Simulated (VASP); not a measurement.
Calculation: PBE GGA with D3 dispersion (Becke-Johnson damping), VASP's PBE PAW potentials (set 64) (plane waves; VASP).

Input for VASP

### INCAR
```
SYSTEM = PtTe2
PREC = Accurate; ENCUT = 520; LREAL = .FALSE.
LASPH = .TRUE.
EDIFF = 1E-7; NELM = 100; ALGO = Normal
LMAXMIX = 6
ISMEAR = -5
GGA = PE; IVDW = 12
ISIF = 2
LWAVE = .FALSE.; LCHARG = .TRUE.; LORBIT = 11
NEDOS = 601
LEFG = .TRUE.
```

File POSCAR:
```
PtTe2
4.0538690
  0.5000000361  -0.8660253717   0.0000000000
  0.5000000361   0.8660253717   0.0000000000
  0.0000000000   0.0000000000   1.2510949940
Te Pt
2 1
Cart
  0.5000000361   0.2886757012   0.3342063843
  0.5000000361  -0.2886757012   0.9168886097
  0.0000000000   0.0000000000   1.2510949940
```

File KPOINTS:
```
Automatic mesh
0
Gamma
10 10 7
0 0 0
```

POTCAR, in this order: Te Pt (PBE.64 set). Program: vasp_std.

Output of the run:

OSZICAR:
```
       N       E                     dE             d eps       ncg     rms          rms(c)
DAV:   1     0.107952811472E+03    0.10795E+03   -0.93837E+03  2408   0.124E+03
DAV:   2    -0.965986407395E+01   -0.11761E+03   -0.11545E+03  3135   0.219E+02
DAV:   3    -0.138232400505E+02   -0.41634E+01   -0.41382E+01  2883   0.438E+01
DAV:   4    -0.138767955966E+02   -0.53556E-01   -0.53134E-01  3218   0.532E+00
DAV:   5    -0.138775189638E+02   -0.72337E-03   -0.72398E-03  2981   0.516E-01    0.133E+01
DAV:   6    -0.136424017337E+02    0.23512E+00   -0.24219E+00  2498   0.142E+01    0.888E+00
DAV:   7    -0.135348741985E+02    0.10753E+00   -0.59806E-01  2491   0.786E+00    0.381E+00
DAV:   8    -0.135120679033E+02    0.22806E-01   -0.71826E-02  2540   0.242E+00    0.960E-01
DAV:   9    -0.135115280515E+02    0.53985E-03   -0.90608E-03  2827   0.860E-01    0.414E-01
DAV:  10    -0.135116692096E+02   -0.14116E-03   -0.12479E-03  2757   0.270E-01    0.842E-02
DAV:  11    -0.135117466372E+02   -0.77428E-04   -0.18337E-04  2855   0.123E-01    0.405E-02
DAV:  12    -0.135117349408E+02    0.11696E-04   -0.13560E-05  2638   0.275E-02    0.345E-02
DAV:  13    -0.135117208141E+02    0.14127E-04   -0.32290E-06  2701   0.125E-02    0.652E-03
DAV:  14    -0.135117097177E+02    0.11096E-04   -0.19064E-06  2890   0.124E-02    0.147E-03
DAV:  15    -0.135117095642E+02    0.15344E-06   -0.11309E-07  1809   0.253E-03    0.769E-04
DAV:  16    -0.135117092757E+02    0.28854E-06   -0.93365E-09  1319   0.793E-04    0.629E-04
DAV:  17    -0.135117092755E+02    0.15075E-09   -0.10256E-09  1256   0.261E-04
   1 F= -.15215779E+02 E0= -.15215779E+02  d E =0.000000E+00
```

**OUTCAR**
```
------------------------ aborting loop because EDIFF is reached ----------------------------------------
 Edisp (eV)   -1.70407
  FORCE on cell =-STRESS in cart. coord.  units (eV):
  Direction    XX          YY          ZZ          XY          YZ          ZX
  --------------------------------------------------------------------------------------
  Total       0.03292     0.03292     0.03146     0.00000     0.00000     0.00000
  in kB       0.73069     0.73069     0.69834     0.00000     0.00000     0.00000
  external pressure =        0.72 kB  Pullay stress =        0.00 kB
  volume of cell :       72.18
      direct lattice vectors                 reciprocal lattice vectors
     2.026934646 -3.510753408  0.000000000     0.246677909 -0.142419573  0.000000000
     2.026934646  3.510753408  0.000000000     0.246677909  0.142419573  0.000000000
     0.000000000  0.000000000  5.071775212     0.000000000  0.000000000  0.197169622
  FREE ENERGIE OF THE ION-ELECTRON SYSTEM (eV)
  ---------------------------------------------------
  free  energy   TOTEN  =       -15.2157790733 eV

  energy  without entropy=      -15.2157790733  energy(sigma->0) =      -15.21577907

 total charge

# of ion       s       p       d       tot
------------------------------------------
    1        1.397   1.859   0.075   3.331
    2        1.397   1.859   0.075   3.331
    3        0.672   0.624   8.092   9.387
--------------------------------------------------
tot          3.466   4.342   8.241  16.050

 Electric field gradients after diagonalization (V/A^2)
 (convention: |V_zz| > |V_xx| > |V_yy|)
----------------------------------------------------------------------
 ion       V_xx      V_yy      V_zz     asymmetry (V_yy - V_xx)/ V_zz
----------------------------------------------------------------------
   1       3.344     3.343    -6.686       0.000
   2       3.344     3.343    -6.686       0.000
   3     -59.680   -59.680   119.360       0.000
```
(Selected blocks of OUTCAR.)

For a metal the tetrahedron method with Blöchl corrections gives inexact stress and forces.

The compound is PtTe2 in the 1T layered structure. It was relaxed first.
